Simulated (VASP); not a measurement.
Method: r2SCAN meta-GGA, VASP's PBE PAW potentials (set 64) (plane waves; VASP 6.6.1).

Input for VASP

### INCAR
```
# general
SYSTEM  = TiGe
PREC    = Accurate
ENCUT   = 400   # plane-wave cut-off (eV)
LREAL   = .False.
LASPH   = .True.   # aspherical one-centre terms

# electronic loop
EDIFF   = 1E-6
NELM    = 100   # most electronic steps
ALGO    = Normal   # blocked Davidson
LMAXMIX = 4   # l cut-off of mixed one-centre charges
LMIXTAU = .True.

# smearing
ISMEAR  = 1   # Methfessel-Paxton
SIGMA   = 0.1   # width (eV)

# functional
METAGGA = R2SCAN

# ions
IBRION  = 2
NSW     = 60   # most ionic steps
ISIF    = 3   # ions, shape and volume
EDIFFG  = -0.01

# output
LWAVE   = .False.
LCHARG  = .False.
```

**POSCAR**
```
TiGe
1
    3.9414657976    -0.0000000000     0.0000000000
   -1.9707328989     3.4134088145    -0.0000000000
    0.0000000000    -0.0000000000     2.7941723160
Ti Ge
1 1
Direct
  0.0000000000   0.0000000000   0.0000000000
  0.6666670000   0.3333330000   0.5000000000
```

KPOINTS:
```
Regular mesh
0
G
 10 10 12
0 0 0
```

POTCAR, in this order: Ti_sv Ge_d (PBE.64 set). Program: vasp_std.

The run wrote:

OUTCAR:
```
 ion  position               nearest neighbor table
   1  0.000  0.000  0.000-   2 2.67   2 2.67   2 2.67   2 2.67   2 2.67   2 2.67
   2  0.667  0.333  0.500-   1 2.67   1 2.67   1 2.67   1 2.67   1 2.67   1 2.67
  LATTYP: Found a hexagonal cell.
 ALAT       =     3.9414657976
 C/A-ratio  =     0.7089170526
 Subroutine PRICEL returns:
 Original cell was already a primitive cell.
 Subroutine GETGRP returns: Found 12 space group operations
The static configuration has the point symmetry D_3h.
The dynamic configuration has the point symmetry D_3h.
 Subroutine INISYM returns: Found 12 space group operations
 Subroutine IBZKPT returns following result:
 Found     98 irreducible k-points:

 Following reciprocal coordinates:
            Coordinates               Weight
  0.000000  0.000000  0.000000      1.000000
  0.100000  0.000000  0.000000      6.000000
  0.200000  0.000000  0.000000      6.000000
  0.300000  0.000000  0.000000      6.000000
  0.400000  0.000000  0.000000      6.000000
  0.500000  0.000000  0.000000      3.000000
  0.100000  0.100000  0.000000      6.000000
  0.200000  0.100000  0.000000     12.000000
  0.300000  0.100000  0.000000     12.000000
  0.400000  0.100000  0.000000     12.000000
  0.200000  0.200000  0.000000      6.000000
  0.300000  0.200000  0.000000     12.000000
  0.400000  0.200000  0.000000      6.000000
  0.300000  0.300000  0.000000      6.000000
  0.000000  0.000000  0.083333      2.000000
  0.100000  0.000000  0.083333     12.000000
  0.200000  0.000000  0.083333     12.000000
  0.300000  0.000000  0.083333     12.000000
  0.400000  0.000000  0.083333     12.000000
  0.500000  0.000000  0.083333      6.000000
  0.100000  0.100000  0.083333     12.000000
  0.200000  0.100000  0.083333     24.000000
  0.300000  0.100000  0.083333     24.000000
...
```

File OSZICAR:
```
       N       E                     dE             d eps       ncg     rms          rms(c)
DAV:   1     0.161756193660E+03    0.16176E+03   -0.12622E+04  3369   0.313E+03
DAV:   2    -0.137940242893E+02   -0.17555E+03   -0.17398E+03  3349   0.495E+02
DAV:   3    -0.329485901010E+02   -0.19155E+02   -0.18940E+02  4358   0.147E+02
DAV:   4    -0.338673760551E+02   -0.91879E+00   -0.91598E+00  4787   0.284E+01
DAV:   5    -0.338854258683E+02   -0.18050E-01   -0.18042E-01  4592   0.332E+00    0.113E+01
DAV:   6    -0.276844097160E+02    0.62010E+01   -0.21072E+01  4239   0.451E+01    0.317E+00
DAV:   7    -0.274508788665E+02    0.23353E+00   -0.26745E+00  3926   0.149E+01    0.186E+00
DAV:   8    -0.274581419178E+02   -0.72631E-02   -0.93665E-01  4934   0.571E+00    0.134E+00
DAV:   9    -0.274651585317E+02   -0.70166E-02   -0.55340E-02  4937   0.192E+00    0.828E-01
DAV:  10    -0.274678418810E+02   -0.26833E-02   -0.20453E-01  3583   0.342E+00    0.205E-01
DAV:  11    -0.275162099016E+02   -0.48368E-01   -0.45794E-02  3384   0.152E+00    0.941E-02
DAV:  12    -0.275165630697E+02   -0.35317E-03   -0.16749E-03  4530   0.324E-01    0.599E-02
DAV:  13    -0.275143686129E+02    0.21945E-02   -0.43018E-03  3452   0.563E-01    0.573E-02
DAV:  14    -0.275167213811E+02   -0.23528E-02   -0.10735E-03  3371   0.289E-01    0.185E-02
DAV:  15    -0.275168296410E+02   -0.10826E-03   -0.12748E-04  4243   0.892E-02    0.183E-02
DAV:  16    -0.275168403785E+02   -0.10737E-04   -0.57395E-06  4144   0.187E-02    0.179E-02
DAV:  17    -0.275168480647E+02   -0.76862E-05   -0.38948E-06  2885   0.166E-02    0.120E-02
DAV:  18    -0.275168551449E+02   -0.70801E-05   -0.70100E-06  3406   0.262E-02    0.251E-03
DAV:  19    -0.275168574383E+02   -0.22935E-05   -0.32580E-07  1782   0.623E-03    0.146E-03
DAV:  20    -0.275168559165E+02    0.15218E-05   -0.22139E-07  1743   0.410E-03    0.711E-04
DAV:  21    -0.275168565925E+02   -0.67602E-06   -0.97426E-08  1733   0.289E-03
   1 F= -.27516857E+02 E0= -.27517154E+02  d E =-.275169E+02
       N       E                     dE             d eps       ncg     rms          rms(c)
DAV:   1    -0.275185159338E+02   -0.16600E-02   -0.31991E-02  4222   0.303E+00    0.296E-01
DAV:   2    -0.275171765911E+02    0.13393E-02   -0.77986E-03  4344   0.103E+00    0.107E-01
DAV:   3    -0.275169312066E+02    0.24538E-03   -0.85213E-04  4866   0.326E-01    0.585E-02
DAV:   4    -0.275168621843E+02    0.69022E-04   -0.26329E-04  4831   0.167E-01    0.262E-02
DAV:   5    -0.275168611500E+02    0.10343E-05   -0.12264E-05  4502   0.446E-02    0.184E-02
DAV:   6    -0.275168632542E+02   -0.21042E-05   -0.19280E-05  4533   0.443E-02    0.451E-03
DAV:   7    -0.275168656787E+02   -0.24245E-05   -0.66152E-06  3620   0.243E-02    0.327E-03
DAV:   8    -0.275168667923E+02   -0.11136E-05   -0.62535E-07  1901   0.830E-03    0.252E-03
DAV:   9    -0.275168668455E+02   -0.53131E-07   -0.14896E-07  1691   0.478E-03
   2 F= -.27516867E+02 E0= -.27517162E+02  d E =-.102529E-04
       N       E                     dE             d eps       ncg     rms          rms(c)
DAV:   1    -0.275171562909E+02   -0.28950E-03   -0.53555E-03  4221   0.125E+00    0.121E-01
DAV:   2    -0.275169354085E+02    0.22088E-03   -0.13071E-03  4359   0.420E-01    0.439E-02
DAV:   3    -0.275168922359E+02    0.43173E-04   -0.14419E-04  4922   0.134E-01    0.240E-02
DAV:   4    -0.275168778203E+02    0.14416E-04   -0.44369E-05  4778   0.684E-02    0.107E-02
DAV:   5    -0.275168796824E+02   -0.18621E-05   -0.18200E-06  2686   0.181E-02    0.755E-03
DAV:   6    -0.275168773606E+02    0.23217E-05   -0.37403E-06  4241   0.193E-02    0.171E-03
DAV:   7    -0.275168788309E+02   -0.14702E-05   -0.11475E-06  2188   0.977E-03    0.136E-03
DAV:   8    -0.275168790333E+02   -0.20245E-06   -0.13069E-07  1675   0.351E-03
   3 F= -.27516879E+02 E0= -.27517175E+02  d E =-.224408E-04
```

**OUTCAR**
```
------------------------ aborting loop because EDIFF is reached ----------------------------------------
  FORCE on cell =-STRESS in cart. coord.  units (eV):
  Direction    XX          YY          ZZ          XY          YZ          ZX
  --------------------------------------------------------------------------------------
  Total       -0.0004172     -0.0004172      0.0106869      0.0000000      0.0000000     -0.0000000
  in kB       -0.0178034     -0.0178034      0.4560895      0.0000000      0.0000000     -0.0000000
  external PRESSURE =       0.1401609 kB  Pullay stress =       0.0000000 kB
  volume of cell :       37.54
      direct lattice vectors                 reciprocal lattice vectors
     3.939659950  0.000000000  0.000000000     0.253829014  0.146548279  0.000000000
    -1.969829975  3.411844906  0.000000000    -0.000000000  0.293096559  0.000000000
     0.000000000  0.000000000  2.792948337     0.000000000 -0.000000000  0.358044575
 POSITION                                       TOTAL-FORCE (eV/Angst)
 -----------------------------------------------------------------------------------
      0.00000      0.00000      2.79295        -0.000000      0.000000      0.000000
      1.96983      1.13728      1.39647         0.000000     -0.000000     -0.000000
 -----------------------------------------------------------------------------------
    total drift:                               -0.001029      0.000584      0.000000
  FREE ENERGIE OF THE ION-ELECTRON SYSTEM (eV)
  ---------------------------------------------------
  free  energy   TOTEN  =       -27.5168790333 eV

  energy  without entropy=      -27.5177673919  energy(sigma->0) =      -27.51717515

 reached required accuracy - stopping structural energy minimisation
```
(Selected blocks of OUTCAR.)

File CONTCAR:
```
TiGe
   1.00000000000000
     3.9396599499342582    0.0000000000000529    0.0000000000000000
    -1.9698299750670376    3.4118449055004860    0.0000000000000000
     0.0000000000000000    0.0000000000000000    2.7929483372316386
  Ti              Ge
     1     1
Direct
     0.0000000000000000    0.0000000000000000    1.0000000000000000
     0.6666669999999968    0.3333330000000032    0.5000000000000000
```

File OUTCAR:
```
 val. band max:        6.9041232350   @ k =   0.3000   0.3000   0.0833

 cond. band min:       7.1180495931   @ k =   0.3000   0.3000   0.1667


 Fermi energy:         7.1039444815

 k-point     1 :       0.0000    0.0000    0.0000
  band No.  band energies     occupation
      1     -52.6647      2.00000
      2     -28.0203      2.00000
      3     -28.0202      2.00000
      4     -27.3236      2.00000
      5     -17.7558      2.00000
      6     -17.6078      2.00000
      7     -17.6078      2.00000
      8     -17.5490      2.00000
      9     -17.5490      2.00000
     10      -4.5034      2.00000
     11       4.7153      2.00000
     12       4.7154      2.00000
     13       5.7229      2.00000
     14       9.2109      0.00000
     15       9.2110      0.00000
     16      11.1124      0.00000
     17      11.1125      0.00000

 k-point     2 :       0.1000    0.0000    0.0000
  band No.  band energies     occupation
      1     -52.6644      2.00000
      2     -28.0232      2.00000
      3     -28.0209      2.00000
      4     -27.3235      2.00000
      5     -17.7552      2.00000
      6     -17.6077      2.00000
      7     -17.6074      2.00000
      8     -17.5497      2.00000
      9     -17.5487      2.00000
     10      -4.4021      2.00000
     11       4.3773      2.00000
     12       4.7809      2.00000
     13       5.8040      2.00000
     14       9.1427      0.00000
     15       9.2056      0.00000
     16      10.4678      0.00000
     17      10.7312      0.00000

 k-point     3 :       0.2000    0.0000    0.0000
  band No.  band energies     occupation
      1     -52.6639      2.00000
      2     -28.0308      2.00000
      3     -28.0224      2.00000
      4     -27.3233      2.00000
      5     -17.7541      2.00000
      6     -17.6079      2.00000
      7     -17.6070      2.00000
      8     -17.5515      2.00000
      9     -17.5476      2.00000
     10      -4.1175      2.00000
     11       3.6488      2.00000
...
```

The structure was generated: TiGe was put into the WC type (P-6m2), which need not be its known phase. This run relaxes it, without spin polarization. The result is a metal: the printed band edges are only levels on the mesh either side of the Fermi energy, not the edges of a gap. Symmetry was kept, so distortions that lower it aren't found. The start is the result of an earlier pass.
